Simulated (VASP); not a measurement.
A convergence study with VASP on Se (trig): one setting is varied, all else stays as given below, so the limit is that of these other settings.

```
CELL_PARAMETERS angstrom
      2.18500    -3.78453     0.00000
      2.18500     3.78453     0.00000
      0.00000     0.00000     4.95000
ATOMIC_POSITIONS crystal
  Se 0.00000 0.22500 0.66667
  Se 0.77500 0.77500 0.00000
  Se 0.22500 0.00000 0.33333
```

All values below come from PBE GGA, VASP's PBE PAW potentials (set 64) (plane waves; VASP 6.6.1). The tightest run used: 550 eV cut-off, 15×15×11 Γ-centred mesh, Gaussian smearing of 0.050 eV, potentials Se.

The reference is 15×15×11 mesh, which took about 3 core-minutes. Costs are core time on shared hosts, one run each; read them as rough ratios.

### Question
Of the settings 1×1×1 mesh; 2×2×1 mesh; 3×3×2 mesh; 4×4×3 mesh; 5×5×4 mesh; 6×6×4 mesh; 7×7×5 mesh; 8×8×6 mesh; 9×9×6 mesh; 10×10×7 mesh; 11×11×8 mesh; 12×12×9 mesh; 13×13×9 mesh; 14×14×10 mesh; 15×15×11 mesh, which is the lowest that keeps the difference from the reference in the stress, largest component (GPa) within 0.1 from there on, and what does it cost?

### Answer
5×5×4 mesh; its cost over the reference is about 1/10.
```
setting        difference in the stress, largest component (GPa)  cost over the reference
-------------  -------------------------------------------------  -----------------------
1×1×1 mesh                                                 27.36               about 1/30
2×2×1 mesh                                                  2.87               about 1/20
3×3×2 mesh                                                  0.34               about 1/20
4×4×3 mesh                                                  0.13               about 1/20
5×5×4 mesh                                                  0.02               about 1/10
6×6×4 mesh                                                  0.02                about 1/9
7×7×5 mesh                                                  0.00                about 1/6
8×8×6 mesh                                                  0.00                about 1/6
9×9×6 mesh                                                  0.00                about 1/4
10×10×7 mesh                                                0.00                about 1/3
11×11×8 mesh                                                0.00                about 1/2
12×12×9 mesh                                                0.00     within a factor of 2
13×13×9 mesh                                                0.00     within a factor of 2
14×14×10 mesh                                               0.00     within a factor of 2
15×15×11 mesh                                               0.00                reference
```

Left out are rungs that failed or repeat a setting and relaxations that didn't move; long series are thinned to 24 rows.

The compound is Se in the trig structure. The cell was not relaxed at this level, forces remain on its atoms.
